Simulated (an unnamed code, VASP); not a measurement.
## Cross-check of HfTeS between VASP and the unnamed code

Wanted: the spread between two codes on one cell, functional and k mesh. The cell is taken from a series of runs on this material, whose earlier steps may have relaxed, scaled, displaced or heated it; both programs get it as it stands.

Calculated with the unnamed code; plane waves, with VASP 6.6.1 beside it; PBEsol.

### Step 1. Starting point

The cell holds 3 atoms: 1 Hf, 1 S and 1 Te. Its edges and angles: a = 3.921 Å, b = 3.921 Å, c = 30.000 Å, α = 90.0°, β = 90.0°, γ = 120.0°. Vacuum lies along c.

### Step 2. VASP: zone-centre phonons, PBEsol

Second derivatives magnify differences that forces hide, and they need a tight electronic threshold.

Lines of VASP's logs that name or quote its potential files are left out.

File INCAR:

```
SYSTEM = HfTeS
PREC = Accurate
ENCUT = 500
EDIFF = 1E-08
NELM = 120
ISMEAR = 0
SIGMA = 0.01
LREAL = .FALSE.
ALGO = Normal
GGA = PS
NBANDS = 17
LASPH = .TRUE.
LORBIT = 11
LWAVE = .FALSE.
LCHARG = .FALSE.
ISIF = 2
IBRION = 8
GGA_COMPAT = .FALSE.
EFERMI = MIDGAP
NELMDL = -8
KPAR = 2
```

File POSCAR:

```
HfTeS
1.0
    3.9211174856      0.0000000000      0.0000000000
   -1.9605587428      3.3957873538      0.0000000000
    0.0000000000      0.0000000000     30.0000000000
Hf S Te
1 1 1
Direct
    0.0000000000      0.0000000000      0.3391785940
    0.3333333333      0.6666666667      0.3790537534
    0.6666666667      0.3333333333      0.2784343191
```

File KPOINTS:

```
Automatic mesh
0
Gamma
15 15 1
0 0 0
```

PAW data sets: Hf_pv, S and Te (PBE family, release 64).

The run is started by

```
$ mpirun -np 2 vasp_std
```

Numbers of over 12 decimals in the logs are rounded to 6 here.

Output:

```text
[banner, memory and clock lines left out]
running    2 mpi-ranks, on    1 nodes
 distrk:  each k-point on    1 cores,    2 groups
 distr:  one band on    1 cores,    1 groups

 POSCAR found type information on POSCAR HfS Te
 POSCAR found :  3 types and       3 ions
|                                                                             |
|               ----> ADVICE to this user running VASP <----                  |
|                                                                             |
|     You enforced a specific xc type in the INCAR file but a different       |
|     [... a line on the potential file left out ...]
|     I HOPE YOU KNOW WHAT YOU ARE DOING!                                     |
|                                                                             |

 LDA part: xc-table for (Slater+PW92), standard interpolation
 POSCAR, INCAR and KPOINTS ok, starting setup
 FFT: planning ... GRIDC
 FFT: planning ... GRID_SOFT
 FFT: planning ... GRID
 WAVECAR not read
 entering main loop
       N       E                     dE             d eps       ncg     rms          rms(c)
DAV:   1     0.101786020034E+03    0.10179E+03   -0.86518E+03  1134   0.867E+02
DAV:   2    -0.970558899014E+01   -0.11149E+03   -0.10910E+03  1243   0.153E+02
DAV:   3    -0.230416941811E+02   -0.13336E+02   -0.13286E+02  1338   0.527E+01
DAV:   4    -0.233232809578E+02   -0.28159E+00   -0.28111E+00  1419   0.929E+00
DAV:   5    -0.233285647339E+02   -0.52838E-02   -0.52825E-02  1475   0.111E+00
DAV:   6    -0.233286230225E+02   -0.58289E-04   -0.58284E-04  1428   0.105E-01
DAV:   7    -0.233286242178E+02   -0.11953E-05   -0.11952E-05  1484   0.133E-02
DAV:   8    -0.233286242367E+02   -0.18910E-07   -0.18808E-07  1420   0.156E-03    0.429E+01
DAV:   9    -0.219180259184E+02    0.14106E+01   -0.45629E+00  1048   0.932E+00    0.314E+01
DAV:  10    -0.218784135595E+02    0.39612E-01   -0.16084E+00  1233   0.699E+00    0.826E+00
DAV:  11    -0.218104603599E+02    0.67953E-01   -0.28582E-01  1173   0.309E+00    0.162E+00
DAV:  12    -0.218085152568E+02    0.19451E-02   -0.39633E-02  1266   0.107E+00    0.312E-01
DAV:  13    -0.218082602462E+02    0.25501E-03   -0.36186E-03  1249   0.336E-01    0.221E-01
DAV:  14    -0.218081056201E+02    0.15463E-03   -0.47760E-04  1327   0.126E-01    0.132E-01
[...]
DAV:  25    -0.218086990994E+02   -0.74712E-05   -0.30846E-07  1112   0.137E-03    0.106E-03
DAV:  26    -0.218086996595E+02   -0.56008E-06   -0.32112E-09  1087   0.282E-04    0.596E-04
DAV:  27    -0.218087006118E+02   -0.95229E-06   -0.11320E-08   951   0.329E-04    0.118E-04
DAV:  28    -0.218087011021E+02   -0.49029E-06   -0.45600E-09   990   0.199E-04    0.103E-04
DAV:  29    -0.218087012440E+02   -0.14193E-06   -0.33667E-10  1086   0.106E-04    0.160E-04
DAV:  30    -0.218087013093E+02   -0.65304E-07    0.15608E-10   952   0.612E-05    0.750E-05
DAV:  31    -0.218087013269E+02   -0.17585E-07    0.40539E-10   885   0.374E-05    0.208E-05
DAV:  32    -0.218087013343E+02   -0.73733E-08    0.46348E-10   813   0.202E-05
   1 F= -.21808701E+02 E0= -.21808701E+02  d E =-.253114-136
 Linear response reoptimize wavefunctions to high precision
DAV:   1    -0.218087013369E+02   -0.26812E-08    0.46324E-10   982   0.104E-05
DAV:   2    -0.218087013369E+02    0.54570E-10    0.47254E-10   645   0.383E-06
 Linear response DOF=           6
 Linear response progress:
  Degree of freedom:   1/  6
       N       E                     dE             d eps       ncg     rms          rms(c)
RMM:   1    -0.219971213090E+00   -0.21997E+00    0.42148E+00  4023   0.130E+01
RMM:   2    -0.225688085718E+00   -0.57169E-02   -0.41364E-02  5834   0.132E+00    0.589E-01
RMM:   3    -0.225310411433E+00    0.37767E-03   -0.22295E-03  8392   0.232E-01    0.235E-01
RMM:   4    -0.224934096732E+00    0.37631E-03   -0.20733E-04  8186   0.787E-02    0.154E-01
RMM:   5    -0.224582216814E+00    0.35188E-03   -0.52366E-05  8414   0.438E-02    0.138E-02
[...]
RMM:  11    -0.224564792512E+00   -0.11704E-06   -0.25077E-07  9494   0.250E-04    0.151E-04
RMM:  12    -0.224564790290E+00    0.22219E-08   -0.88076E-08  9296   0.194E-04    0.824E-05
 first order change of Fermi-energy   0.43311E+00
 force on displaced ion       1 direction 1 :  -3.792  -0.000  -0.000
 Linear response progress:
  Degree of freedom:   2/  6
       N       E                     dE             d eps       ncg     rms          rms(c)
RMM:   1    -0.264448918934E+00   -0.26445E+00    0.43660E+00   971   0.131E+01
RMM:   2    -0.270938560482E+00   -0.64896E-02   -0.42942E-02  1388   0.132E+00    0.526E-01
RMM:   3    -0.270131627021E+00    0.80693E-03   -0.29382E-03  1920   0.259E-01    0.235E-01
RMM:   4    -0.269734822168E+00    0.39680E-03   -0.26553E-04  2005   0.881E-02    0.185E-01
RMM:   5    -0.269333988363E+00    0.40083E-03   -0.10692E-04  1958   0.562E-02    0.265E-02
RMM:   6    -0.269295585361E+00    0.38403E-04   -0.26681E-05  2256   0.191E-02    0.114E-02
RMM:   7    -0.269305846366E+00   -0.10261E-04   -0.10071E-06  1965   0.605E-03    0.865E-03
RMM:   8    -0.269319034341E+00   -0.13188E-04    0.28656E-06  1997   0.299E-03    0.660E-03
RMM:   9    -0.269320904639E+00   -0.18703E-05   -0.25538E-07  1825   0.233E-03    0.268E-03
RMM:  10    -0.269320805689E+00    0.98949E-07    0.90806E-08  2148   0.876E-04    0.646E-04
[...]
RMM:   7    -0.106603186014E+00   -0.37006E-04   -0.17073E-06  6375   0.568E-03    0.240E-03
RMM:   8    -0.106589284335E+00    0.13902E-04   -0.94843E-08  6425   0.201E-03    0.132E-03
RMM:   9    -0.106588750076E+00    0.53426E-06   -0.14516E-08  7562   0.708E-04    0.394E-04
RMM:  10    -0.106587952163E+00    0.79791E-06   -0.88123E-08  6932   0.300E-04    0.750E-05
RMM:  11    -0.106587933685E+00    0.18478E-07   -0.10044E-07  7734   0.139E-04    0.831E-05
RMM:  12    -0.106587959596E+00   -0.25911E-07   -0.46183E-08  7603   0.896E-05    0.174E-05
RMM:  13    -0.106587902507E+00    0.57089E-07   -0.22374E-08  6969   0.884E-05    0.948E-06
RMM:  14    -0.106587922384E+00   -0.19877E-07   -0.38252E-08  7347   0.773E-05    0.222E-06
RMM:  15    -0.106587917479E+00    0.49053E-08   -0.23387E-08  6080   0.746E-05    0.108E-06
 first order change of Fermi-energy  -0.90373E-01
 force on displaced ion       2 direction 1 :  -4.880   0.001   0.001
 Linear response progress:
  Degree of freedom:   4/  6
       N       E                     dE             d eps       ncg     rms          rms(c)
RMM:   1    -0.136722871756E+00   -0.13672E+00    0.39249E-02  2283   0.177E+00
RMM:   2    -0.135904000525E+00    0.81887E-03   -0.29401E-03  1546   0.301E-01    0.385E-01
RMM:   3    -0.135877064127E+00    0.26936E-04   -0.50809E-04  1617   0.101E-01    0.217E-01
RMM:   4    -0.135985518434E+00   -0.10845E-03   -0.17949E-04  1684   0.505E-02    0.357E-02
RMM:   5    -0.135934015958E+00    0.51502E-04   -0.13665E-05  1628   0.174E-02    0.219E-02
RMM:   6    -0.135899544441E+00    0.34472E-04   -0.19788E-06  1643   0.622E-03    0.809E-03
RMM:   7    -0.135897849165E+00    0.16953E-05   -0.74163E-07  1661   0.285E-03    0.128E-03
RMM:   8    -0.135901497969E+00   -0.36488E-05   -0.44336E-07  1691   0.137E-03    0.121E-03
RMM:   9    -0.135896812235E+00    0.46857E-05   -0.45063E-07  1663   0.112E-03    0.682E-04
RMM:  10    -0.135894622267E+00    0.21900E-05   -0.29300E-07  1595   0.517E-04    0.398E-04
RMM:  11    -0.135892564922E+00    0.20573E-05    0.97350E-09  1706   0.694E-04    0.101E-04
RMM:  12    -0.135892218036E+00    0.34689E-06    0.83830E-07  1767   0.473E-04    0.662E-05
RMM:  13    -0.135891925817E+00    0.29222E-06    0.78249E-07  1735   0.316E-04    0.782E-05
RMM:  14    -0.135891917490E+00    0.83262E-08    0.73971E-07  1796   0.302E-04    0.219E-05
[...]
RMM:  20    -0.135891888201E+00   -0.50603E-08    0.74678E-07  1518   0.152E-04    0.642E-07
RMM:  21    -0.135891889027E+00   -0.82586E-09    0.73527E-07  1376   0.149E-04    0.828E-07
RMM:  22    -0.135891887599E+00    0.14275E-08    0.73530E-07  1437   0.150E-04    0.377E-07
RMM:  23    -0.135891886959E+00    0.63981E-09    0.73174E-07  1266   0.149E-04    0.411E-07
RMM:  24    -0.135891886647E+00    0.31213E-09    0.73455E-07  1201   0.149E-04    0.156E-07
RMM:  25    -0.135891886551E+00    0.96362E-10    0.73202E-07  1078   0.149E-04    0.113E-07
RMM:  26    -0.135891886781E+00   -0.23053E-09    0.73456E-07   989   0.149E-04    0.113E-07
RMM:  27    -0.135891886829E+00   -0.48111E-10    0.73234E-07   932   0.149E-04    0.546E-08
 first order change of Fermi-energy  -0.15647E+01
 force on displaced ion       2 direction 3 :  -0.000   0.000  -6.893
 Linear response progress:
  Degree of freedom:   5/  6
       N       E                     dE             d eps       ncg     rms          rms(c)
RMM:   1    -0.427281994503E-01   -0.42728E-01    0.34867E-02  9463   0.892E-01
RMM:   2    -0.437179674719E-01   -0.98977E-03   -0.19112E-03  7273   0.201E-01    0.245E-01
RMM:   3    -0.438169673023E-01   -0.99000E-04   -0.18536E-04  6737   0.698E-02    0.153E-01
RMM:   4    -0.440336411687E-01   -0.21667E-03   -0.77017E-05  6644   0.473E-02    0.112E-02
RMM:   5    -0.440058683023E-01    0.27773E-04   -0.54796E-06  7090   0.117E-02    0.642E-03
RMM:   6    -0.439942502288E-01    0.11618E-04   -0.97387E-07  6995   0.470E-03    0.201E-03
RMM:   7    -0.439955550598E-01   -0.13048E-05    0.26958E-09  7321   0.145E-03    0.137E-03
RMM:   8    -0.439936157825E-01    0.19393E-05    0.60683E-08  6933   0.613E-04    0.432E-04
RMM:   9    -0.439937930999E-01   -0.17732E-06    0.68942E-08  7540   0.231E-04    0.183E-04
RMM:  10    -0.439938906592E-01   -0.97559E-07   -0.31410E-08  7249   0.117E-04    0.378E-05
RMM:  11    -0.439938132026E-01    0.77457E-07   -0.24493E-08  7350   0.621E-05    0.136E-05
RMM:  12    -0.439937993065E-01    0.13896E-07   -0.34351E-08  7268   0.470E-05    0.457E-06
RMM:  13    -0.439937929120E-01    0.63945E-08   -0.36107E-08  7030   0.422E-05    0.730E-07
 first order change of Fermi-energy  -0.34272E+00
 force on displaced ion       3 direction 1 :  -2.876  -0.000  -0.001
 Linear response progress:
  Degree of freedom:   6/  6
       N       E                     dE             d eps       ncg     rms          rms(c)
RMM:   1    -0.771567933147E-01   -0.77157E-01    0.51953E-02  2228   0.919E-01
RMM:   2    -0.775620340495E-01   -0.40524E-03   -0.22850E-03  1739   0.227E-01    0.438E-01
RMM:   3    -0.774858774009E-01    0.76157E-04   -0.26260E-04  1577   0.802E-02    0.268E-01
RMM:   4    -0.775100504233E-01   -0.24173E-04   -0.66540E-05  1550   0.393E-02    0.396E-02
RMM:   5    -0.775084795307E-01    0.15709E-05   -0.94776E-06  1620   0.159E-02    0.132E-02
RMM:   6    -0.774958720909E-01    0.12607E-04   -0.14397E-06  1660   0.547E-03    0.488E-03
RMM:   7    -0.774945625680E-01    0.13095E-05   -0.33898E-07  1744   0.192E-03    0.238E-03
RMM:   8    -0.774986528718E-01   -0.40903E-05    0.24228E-08  1631   0.106E-03    0.167E-03
RMM:   9    -0.775001991350E-01   -0.15463E-05   -0.20507E-08  1654   0.533E-04    0.393E-04
RMM:  10    -0.775001182391E-01    0.80896E-07   -0.29534E-08  1671   0.297E-04    0.324E-04
RMM:  11    -0.775016243484E-01   -0.15061E-05   -0.26056E-08  1742   0.380E-04    0.375E-04
RMM:  12    -0.775016570999E-01   -0.32752E-07   -0.15190E-08  1657   0.983E-05    0.265E-04
RMM:  13    -0.775025940140E-01   -0.93691E-06   -0.40394E-08  1855   0.317E-04    0.185E-04
RMM:  14    -0.775025689796E-01    0.25034E-07   -0.64986E-08  1759   0.898E-05    0.564E-05
RMM:  15    -0.775025966496E-01   -0.27670E-07   -0.73338E-08  1834   0.109E-04    0.205E-05
RMM:  16    -0.775025903881E-01    0.62615E-08   -0.93962E-08  1775   0.503E-05    0.416E-05
 first order change of Fermi-energy  -0.11327E+01
 force on displaced ion       3 direction 3 :   0.000   0.000  -8.661
 Linear response finished
```

From OUTCAR (step 2):

```text
ion  position               nearest neighbor table
   1  0.000  0.000  0.339-   2 2.56   2 2.56   2 2.56   3 2.91   3 2.91   3 2.91
   2  0.333  0.667  0.379-   1 2.56   1 2.56   1 2.56
   3  0.667  0.333  0.278-   1 2.91   1 2.91   1 2.91

  LATTYP: Found a hexagonal cell.
 ALAT       =     3.9211174856
 C/A-ratio  =     7.6508801662

 Subroutine GETGRP returns: Found  6 space group operations
 (whereof  6 operations were pure point group operations)

The static configuration has the point symmetry C_3v.

 Found     27 irreducible k-points:

   k-points           NKPTS =     27   k-points in BZ     NKDIM =     27   number of bands    NBANDS=     17

   dimension x,y,z NGX =    30 NGY =   30 NGZ =  224
   dimension x,y,z NGXF=    60 NGYF=   60 NGZF=  448

   ENCUT  =  500.0 eV  36.75 Ry    6.06 a.u.   7.15  7.15 54.70*2*pi/ulx,y,z

   NELECT =      22.0000    total number of electrons

 k-points in reciprocal lattice and weights: Automatic mesh
   0.00000000  0.00000000  0.00000000       0.004
   0.06666667  0.00000000  0.00000000       0.027
   0.13333333  0.00000000  0.00000000       0.027
   0.20000000  0.00000000  0.00000000       0.027
   0.26666667  0.00000000  0.00000000       0.027
   0.33333333  0.00000000  0.00000000       0.027
   0.40000000  0.00000000  0.00000000       0.027
   0.46666667  0.00000000  0.00000000       0.027
   0.06666667  0.06666667  0.00000000       0.027
[...]
0.33333333  0.26666667  0.00000000       0.053
   0.33333333  0.33333333  0.00000000       0.009

 average (electrostatic) potential at core
       1 -46.3175       2 -94.7514       3 -96.5511

  Total       -2.7061734     -2.7061734     -0.0996751     -0.0000000      0.0000000      0.0000000
  in kB      -10.8541197    -10.8541197     -0.3997841     -0.0000000      0.0000000      0.0000000
  external PRESSURE =      -7.3693412 kB  Pullay stress =       0.0000000 kB

  energy-cutoff  :      500.00
  volume of cell :      399.46
      direct lattice vectors                 reciprocal lattice vectors
     3.921117486  0.000000000  0.000000000     0.255029339  0.147241257  0.000000000
    -1.960558743  3.395787354  0.000000000     0.000000000  0.294482515  0.000000000
     0.000000000  0.000000000 30.000000000     0.000000000  0.000000000  0.033333333

 POSITION                                       TOTAL-FORCE (eV/Angst)
 -----------------------------------------------------------------------------------
      0.00000      0.00000     10.17536        -0.000000      0.000000      0.027213
     -0.00000      2.26386     11.37161        -0.000000      0.000000     -0.044664
      1.96056      1.13193      8.35303         0.000000     -0.000000      0.017451
 -----------------------------------------------------------------------------------
    total drift:                               -0.000000     -0.000000     -0.000185

 Eigenvectors and eigenvalues of the dynamical matrix
 ----------------------------------------------------

   1 f  =    7.770658 THz    48.824481 2PiTHz  259.201235 cm-1    32.136843 meV
             X         Y         Z           dx          dy          dz
      0.000000  0.000000 10.175358     0.000000    0.000000   -0.396748
     -0.000000  2.263858 11.371613     0.000000   -0.000000    0.917886
      1.960559  1.131929  8.353030    -0.000000    0.000000    0.008709

   2 f  =    6.411092 THz    40.282082 2PiTHz  213.851024 cm-1    26.514136 meV
             X         Y         Z           dx          dy          dz
      0.000000  0.000000 10.175358     0.000004   -0.240929    0.000000
     -0.000000  2.263858 11.371613    -0.000014    0.951305    0.000000
      1.960559  1.131929  8.353030     0.000003   -0.192283    0.000000

   3 f  =    6.411092 THz    40.282082 2PiTHz  213.851024 cm-1    26.514136 meV
             X         Y         Z           dx          dy          dz
      0.000000  0.000000 10.175358    -0.240929   -0.000004    0.000000
     -0.000000  2.263858 11.371613     0.951305    0.000014   -0.000000
      1.960559  1.131929  8.353030    -0.192283   -0.000003    0.000000

   4 f  =    5.160841 THz    32.426519 2PiTHz  172.147117 cm-1    21.343513 meV
             X         Y         Z           dx          dy          dz
      0.000000  0.000000 10.175358     0.000000    0.000000    0.561081
     -0.000000  2.263858 11.371613     0.000000   -0.000000    0.250010
      1.960559  1.131929  8.353030    -0.000000   -0.000000   -0.789103

   5 f  =    2.606674 THz    16.378213 2PiTHz   86.949272 cm-1    10.780331 meV
             X         Y         Z           dx          dy          dz
      0.000000  0.000000 10.175358     0.000008   -0.642630   -0.000000
     -0.000000  2.263858 11.371613     0.000000   -0.007898   -0.000000
      1.960559  1.131929  8.353030    -0.000010    0.766136   -0.000000

   6 f  =    2.606674 THz    16.378213 2PiTHz   86.949272 cm-1    10.780331 meV
             X         Y         Z           dx          dy          dz
      0.000000  0.000000 10.175358     0.642630    0.000008    0.000000
     -0.000000  2.263858 11.371613     0.007898    0.000000   -0.000000
      1.960559  1.131929  8.353030    -0.766136   -0.000010    0.000000

   7 f/i=    0.001972 THz     0.012387 2PiTHz    0.065763 cm-1     0.008154 meV
             X         Y         Z           dx          dy          dz
      0.000000  0.000000 10.175358    -0.000000   -0.000000    0.726484
     -0.000000  2.263858 11.371613    -0.000000   -0.000000    0.308189
      1.960559  1.131929  8.353030    -0.000000   -0.000000    0.614199

   8 f/i=    0.003667 THz     0.023043 2PiTHz    0.122331 cm-1     0.015167 meV
             X         Y         Z           dx          dy          dz
      0.000000  0.000000 10.175358    -0.694059    0.217400   -0.000000
     -0.000000  2.263858 11.371613    -0.294063    0.092109   -0.000000
      1.960559  1.131929  8.353030    -0.585203    0.183303   -0.000000

   9 f/i=    0.003667 THz     0.023043 2PiTHz    0.122331 cm-1     0.015167 meV
             X         Y         Z           dx          dy          dz
      0.000000  0.000000 10.175358     0.217400    0.694059    0.000000
     -0.000000  2.263858 11.371613     0.092109    0.294063    0.000000
      1.960559  1.131929  8.353030     0.183303    0.585203    0.000000

 ELASTIC MODULI CONTR FROM IONIC RELAXATION (kBar)
 Direction    XX          YY          ZZ          XY          YZ          ZX
 --------------------------------------------------------------------------------
 XX         -76.2512    -54.1467   -102.4301      0.0000     33.0951     -0.0000
 YY         -54.1467    -76.2512   -102.4301     -0.0000    -33.0951      0.0000
 ZZ        -102.4301   -102.4301   -177.7656     -0.0000     -0.0000      0.0000
 XY           0.0000     -0.0000     -0.0000    -11.0522     -0.0000     30.1258
 YZ          33.0951    -33.0951     -0.0000     -0.0000   -108.1072      0.0000
 ZX          -0.0000      0.0000      0.0000     30.1258      0.0000    -85.0332
 --------------------------------------------------------------------------------
```

(Continued in part 2 of 2.)

[Lines on the potential files, build, host, timing and source positions are cut from VASP's logs without a mark.]

[Logs are printed without paths, hosts, clocks, repeated set-up lines and the standing remarks that a program may print on its own settings, such as how far it seeks lower states.]

[Hosts, paths, dates, database ids (printed as entryN), source tags and the programs' standing remarks are cut or masked in the printed files.]

[VASP runs that did not converge can be left out without a line of their own.]
